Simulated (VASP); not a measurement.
# Pd in VASP: further runs

Pd is run at these levels: PBE; tasks: single point.

Program: VASP 6.6.1. These are calculated values, not measurements. Logs are shortened: lines on timing, memory, paths and dates and some standing lists are left out, and cuts for length are marked.

## 1. The cell of the first run

The cell holds a slab with vacuum, 1 atom: a = 3.069 Å, b = 3.069 Å, c = 14.000 Å, α = 90.00°, β = 90.00°, γ = 120.00°.

## 2. Single point, PBE, collinear spin, ferromagnetic start

Input file INCAR:

```
ALGO = Normal
EDIFF = 1E-7
ENCUT = 520
GGA = PE
ISIF = 2
ISMEAR = -1
ISPIN = 2
LASPH = True
LCHARG = False
LMAXMIX = 4
LORBIT = 11
LREAL = False
LWAVE = False
MAGMOM = 0.45
NBANDS = 15
NELM = 150
NUPDOWN = 0.45
PREC = Accurate
SIGMA = 0.1
```

Input file KPOINTS:

```
k-points
0
Gamma
  20 20 1
```

Input file POSCAR:

```
Pd
1.0
    3.0690000000      0.0000000000      0.0000000000
   -1.5345000000      2.6578320000      0.0000000000
    0.0000000000      0.0000000000     14.0000000000
Pd
1
Direct
    0.0000000000      0.0000000000      0.5000000000
```

Potentials or basis: VASP PAW PBE potentials, release 64 (Pd).

Launch:

```bash
> cat potpaw_PBE.64/Pd/POTCAR > POTCAR
> mpirun -np 1 vasp_std > vasp.out
```

OUTCAR:

```text
EDIFF = 1E-7
   ENCUT = 520
   GGA = PE
   ISIF = 2
   ISMEAR = -1
   ISPIN = 2
   LASPH = True
   LORBIT = 11
   LREAL = False
   NELM = 150
   NUPDOWN = 0.45
   PREC = Accurate

 ion  position               nearest neighbor table
   1  0.000  0.000  0.500-

  LATTYP: Found a hexagonal cell.
 ALAT       =     3.0690000000
 C/A-ratio  =     4.5617464972

  Lattice vectors:

 A1 = (   3.0690000000,   0.0000000000,   0.0000000000)
 A2 = (  -1.5345000000,   2.6578320000,   0.0000000000)
 A3 = (   0.0000000000,   0.0000000000,  14.0000000000)

Analysis of symmetry for initial positions (statically):
=====================================================================
 Subroutine PRICEL returns:
 Original cell was already a primitive cell.

 Routine SETGRP: Setting up the symmetry group for a
 hexagonal supercell.

 Subroutine GETGRP returns: Found 24 space group operations
 (whereof 24 operations were pure point group operations)
 out of a pool of 24 trial point group operations.

The static configuration has the point symmetry D_6h.

Analysis of symmetry for dynamics (positions and initial velocities):
=====================================================================
 Subroutine PRICEL returns:
 Original cell was already a primitive cell.

 Routine SETGRP: Setting up the symmetry group for a
 hexagonal supercell.

 Subroutine GETGRP returns: Found 24 space group operations
 (whereof 24 operations were pure point group operations)
 out of a pool of 24 trial point group operations.

The dynamic configuration has the point symmetry D_6h.

Analysis of structural, dynamic, and magnetic symmetry:
=====================================================================
 Subroutine PRICEL returns:
 Original cell was already a primitive cell.

 Routine SETGRP: Setting up the symmetry group for a
 hexagonal supercell.

 Subroutine GETGRP returns: Found 24 space group operations
 (whereof 24 operations were pure point group operations)
 out of a pool of 24 trial point group operations.

The overall configuration has the point symmetry D_6h.

 Subroutine INISYM returns: Found 24 space group operations
 (whereof 24 operations are pure point group operations),
 and found     1 'primitive' translations

----------------------------------------------------------------------------------------

                                     Primitive cell

  volume of cell :     114.1964

  direct lattice vectors                    reciprocal lattice vectors
     3.069000000  0.000000000  0.000000000     0.325839036  0.188123252  0.000000000
    -1.534500000  2.657832000  0.000000000     0.000000000  0.376246505  0.000000000
     0.000000000  0.000000000 14.000000000     0.000000000  0.000000000  0.071428571

  length of vectors
     3.069000000  3.069000031 14.000000000     0.376246508  0.376246505  0.071428571

  position of ions in fractional coordinates (direct lattice)
     0.000000000  0.000000000  0.500000000

  ion indices of the primitive-cell ions
   primitive index   ion index
                 1           1

----------------------------------------------------------------------------------------

 KPOINTS: k-points

Automatic generation of k-mesh.
 Grid dimensions read from file:
 generate k-points for:   20   20    1

 Generating k-lattice:

  Cartesian coordinates                     Fractional coordinates (reciprocal lattice)
     0.016291952  0.009406163  0.000000000     0.050000000  0.000000000  0.000000000
     0.000000000  0.018812325  0.000000000     0.000000000  0.050000000  0.000000000
     0.000000000  0.000000000  0.071428571     0.000000000  0.000000000  1.000000000

  Length of vectors
     0.018812325  0.018812325  0.071428571

  Shift w.r.t. Gamma in fractional coordinates (k-lattice)
     0.000000000  0.000000000  0.000000000

 Subroutine IBZKPT returns following result:
 ===========================================

 Found     44 irreducible k-points:

 Following reciprocal coordinates:
            Coordinates               Weight
  0.000000  0.000000  0.000000      1.000000
  0.050000 -0.000000  0.000000      6.000000
  0.100000 -0.000000  0.000000      6.000000
  0.150000  0.000000  0.000000      6.000000
  0.200000 -0.000000  0.000000      6.000000
  0.250000  0.000000  0.000000      6.000000
[... 16 lines left out ...]
  0.200000  0.100000  0.000000     12.000000
  0.250000  0.100000  0.000000     12.000000
 [... further k-points ...]
   k-points           NKPTS =     44   k-points in BZ     NKDIM =     44   number of bands    NBANDS=     15
   number of dos      NEDOS =    301   number of ions     NIONS =      1
   total plane-waves  NPLWV =  62208
   dimension x,y,z NGX =    24 NGY =   24 NGZ =  108
   dimension x,y,z NGXF=    48 NGYF=   48 NGZF=  216
   ions per type =               1
   NGX,Y,Z   is equivalent  to a cutoff of  13.00, 13.00, 12.82 a.u.
   NGXF,Y,Z  is equivalent  to a cutoff of  26.00, 26.00, 25.65 a.u.
 SYSTEM =  unknown system
   PREC   = accura    normal or accurate (medium, high low for compatibility)
   ISTART =      0    job   : 0-new  1-cont  2-samecut
   ICHARG =      2    charge: 1-file 2-atom 10-const
   ISPIN  =      2    spin polarized calculation?
   LNONCOLLINEAR =      F non collinear calculations
   LSORBIT =      F    spin-orbit coupling
   LASPH  =      T    aspherical Exc in radial PAW
   ENCUT  =  520.0 eV  38.22 Ry    6.18 a.u.   5.71  5.71 26.03*2*pi/ulx,y,z
   NELM   =    150;   NELMIN=  2; NELMDL= -5     # of ELM steps
   EDIFF  = 0.1E-06   stopping-criterion for ELM
   LREAL  =      F    real-space projection
   EDIFFG = 0.1E-05   stopping-criterion for IOM
   NSW    =      0    number of steps for IOM
   IBRION =     -1    ionic relax: 0-MD 1-quasi-New 2-CG
   NFREE  =      0    steps in history (QN), initial steepest desc. (CG)
   ISIF   =      2    stress and relaxation
   ISYM   =      2    0-nonsym 1-usesym 2-fastsym
   POTIM  = 0.5000    time-step for ionic-motion
   TEBEG  =    0.0;   TEEND  =   0.0 temperature during run
   PSTRESS=    0.0 pullay stress
   NELECT =      10.0000    total number of electrons
   NUPDOWN=       0.4500    fix difference up-down
   EMIN   =  10.00;   EMAX   =-10.00  energy-range for DOS
   EFERMI =   0.00;   METHOD = LEGACY
   ISMEAR =    -1;   SIGMA  =   0.10  broadening in eV -4-tet -1-fermi 0-gaus
   EFERMI_NEDOS =   21; number of points for ismear=-14 and -15
   IALGO  =     38    algorithm
   IMIX   =      4    mixing-type and parameters
     AMIX     =   0.40;   BMIX     =  1.00
     AMIX_MAG =   1.60;   BMIX_MAG =  1.00
  volume/ion in A,a.u.               =     114.20       770.64
  Fermi-wavevector in a.u.,A,eV,Ry     =   0.726983  1.373798  7.190729  0.528504
  Thomas-Fermi vector in A             =   1.818092
   LORBIT       =     11    0 simple, 1 ext, 2 COOP (PROOUT), +10 PAW based schemes
   GGA     = PE    functional components
   LHFCALC =     F    Hartree Fock is set to
   AEXX    =    0.0000 exact exchange contribution
   IVDW    =     0    specifies the selected vdW correction
   LEPSILON=     F    determine dielectric tensor
   LRPA    =     F    only Hartree local field effects (RPA)
 spin polarized calculation
  energy-cutoff  :      520.00
  volume of cell :      114.20
 maximum number of plane-waves:      3096
 NGX is ok and might be reduce to    24
   NGX = 11   NGY = 11   NGZ = 53

 number of electron      10.0000005 magnetization       0.4500000

 Free energy of the ion-electron system (eV)
  ---------------------------------------------------
  ext. energy  EPLUGINS =         0.00000000
  ---------------------------------------------------
  free energy    TOTEN  =        -3.51814329 eV

  energy without entropy =       -3.41224434  energy(sigma->0) =       -3.46519381

 E-fermi :  -3.7103     XC(G=0):  -3.0468

 val. band max:       -3.6601021015   @ k =   0.4500   0.0000   0.0000
 cond. band min:      -3.7072271944   @ k =   0.3500   0.1000   0.0000
 fundamental gap:     -0.0471250929
 Fermi energy:        -3.6543576082

 spin component 1

 k-point     1 :       0.0000    0.0000    0.0000
  band No.  band energies     occupation
      1      -6.7626      1.00000
      2      -5.1027      1.00000
      3      -5.1027      1.00000
      4      -4.5478      0.99987
      5      -3.9789      0.96251
      6      -3.9789      0.96251
      7      -1.0582      0.00000
      8       1.6581      0.00000
      9       2.8008      0.00000
     10       3.3173      0.00000
     11       6.3398      0.00000
     12       7.1178      0.00000
     13      11.5675      0.00000
     14      12.4875      0.00000
     15      13.6425      0.00000

 k-point     2 :       0.0500   -0.0000    0.0000
  band No.  band energies     occupation
      1      -6.7011      1.00000
      2      -5.1215      1.00000
      3      -5.0715      1.00000
      4      -4.5298      0.99984
      5      -4.0338      0.97800
      6      -3.9853      0.96473
      7      -0.9652      0.00000
      8       1.7095      0.00000
      9       2.8596      0.00000
     10       3.3671      0.00000
     11       6.3992      0.00000
     12       7.1645      0.00000
     13      11.6273      0.00000
     14      12.5300      0.00000
     15      13.5695      0.00000
[... 365 lines left out ...]
      3      -4.8196      0.99999
      4      -4.3534      0.99908
      5      -4.1560      0.99342
      6      -3.7104      0.63653
      7       0.9588      0.00000
      8       3.1030      0.00000
      9       4.3978      0.00000
     10       4.7196      0.00000
     11       7.9486      0.00000
     12       8.3249      0.00000
     13       8.6116      0.00000
     14      10.5553      0.00000
     15      11.8625      0.00000

 k-point    24 :       0.2500    0.1000    0.0000
  band No.  band energies     occupation
      1      -5.8428      1.00000
      2      -4.9752      1.00000
      3      -4.8633      0.99999
      4      -4.2231      0.99662
      5      -4.2075      0.99606
      6      -3.1370      0.00563
      7       1.6076      0.00000
      8       3.6717      0.00000
      9       4.9998      0.00000
     10       5.2671      0.00000
     11       6.8597      0.00000
     12       8.5277      0.00000
     13       8.9720      0.00000
     14       9.9678      0.00000
     15      10.4995      0.00000

 [... further k-points ...]

 spin component 2

 k-point     1 :       0.0000    0.0000    0.0000
  band No.  band energies     occupation
      1      -6.6500      1.00000
      2      -4.8139      0.99998
      3      -4.8139      0.99998
      4      -4.2902      0.99698
      5      -3.6790      0.42233
      6      -3.6790      0.42233
      7      -0.9872      0.00000
      8       1.6737      0.00000
      9       2.8165      0.00000
     10       3.3437      0.00000
     11       6.3612      0.00000
     12       7.1491      0.00000
     13      11.5901      0.00000
     14      12.5202      0.00000
     15      13.6520      0.00000

 k-point     2 :       0.0500   -0.0000    0.0000
  band No.  band energies     occupation
      1      -6.5874      1.00000
      2      -4.8336      0.99999
      3      -4.7821      0.99998
      4      -4.2726      0.99640
      5      -3.7376      0.56790
      6      -3.6855      0.43824
      7      -0.8912      0.00000
      8       1.7251      0.00000
      9       2.8755      0.00000
     10       3.3933      0.00000
     11       6.4208      0.00000
     12       7.1957      0.00000
     13      11.6500      0.00000
     14      12.5626      0.00000
     15      13.5841      0.00000
[... 365 lines left out ...]
      3      -4.5511      0.99978
      4      -4.0505      0.96779
      5      -3.8604      0.81778
      6      -3.5150      0.12423
      7       1.0481      0.00000
      8       3.1177      0.00000
      9       4.4191      0.00000
     10       4.7423      0.00000
     11       7.9751      0.00000
     12       8.3819      0.00000
     13       8.6976      0.00000
     14      10.6595      0.00000
     15      11.9209      0.00000

 k-point    24 :       0.2500    0.1000    0.0000
  band No.  band energies     occupation
      1      -5.6050      1.00000
      2      -4.7090      0.99995
      3      -4.6082      0.99987
      4      -3.9220      0.89260
      5      -3.9133      0.88391
      6      -2.9709      0.00061
      7       1.6968      0.00000
      8       3.6861      0.00000
      9       5.0223      0.00000
     10       5.2891      0.00000
     11       6.9777      0.00000
     12       8.5566      0.00000
     13       8.9982      0.00000
     14      10.0715      0.00000
     15      10.5570      0.00000

 [... further k-points ...]

------------------------ aborting loop because EDIFF is reached ----------------------------------------

  FORCE on cell =-STRESS in cart. coord.  units (eV):
  Direction    XX          YY          ZZ          XY          YZ          ZX
  --------------------------------------------------------------------------------------
  -------------------------------------------------------------------------------------
  Total       -3.1899082     -3.1899083     -0.0070580      0.0000000      0.0000000     -0.0000000
  in kB      -44.7544591    -44.7544603     -0.0990240      0.0000000      0.0000000     -0.0000000
  external PRESSURE =     -29.8693145 kB  Pullay stress =       0.0000000 kB

 VOLUME and BASIS-vectors are now :
 -----------------------------------------------------------------------------
  energy-cutoff  :      520.00
  volume of cell :      114.20
      direct lattice vectors                 reciprocal lattice vectors
     3.069000000  0.000000000  0.000000000     0.325839036  0.188123252  0.000000000
    -1.534500000  2.657832000  0.000000000     0.000000000  0.376246505  0.000000000
     0.000000000  0.000000000 14.000000000     0.000000000  0.000000000  0.071428571

 POSITION                                       TOTAL-FORCE (eV/Angst)
 -----------------------------------------------------------------------------------
      0.00000      0.00000      7.00000         0.000000      0.000000      0.000000
 -----------------------------------------------------------------------------------
    total drift:                                0.000000      0.000000      0.000000

  FREE ENERGIE OF THE ION-ELECTRON SYSTEM (eV)
  ---------------------------------------------------
  free  energy   TOTEN  =        -3.5181432911 eV

  energy  without entropy=       -3.4122443361  energy(sigma->0) =       -3.46519381

 total charge

# of ion       s       p       d       tot
------------------------------------------
    1        0.328   0.107   8.507   8.942

 magnetization (x)

# of ion       s       p       d       tot
------------------------------------------
    1        0.012   0.000   0.420   0.433
```

It took 6.5 min on 1 thread of AMD EPYC 7R43 (Zen 3), shared host; peak memory 0.31 GiB.

Results:

* Free energy: -3.5181 eV
* Net moment: 0.45 μB per cell
* Site moments: Pd +0.43 μB
* Valence electrons inside the program's atomic spheres: Pd 8.94

Caveat: the total moment is fixed, so each spin has its own Fermi level.

(Continued in part 2 of 2.)
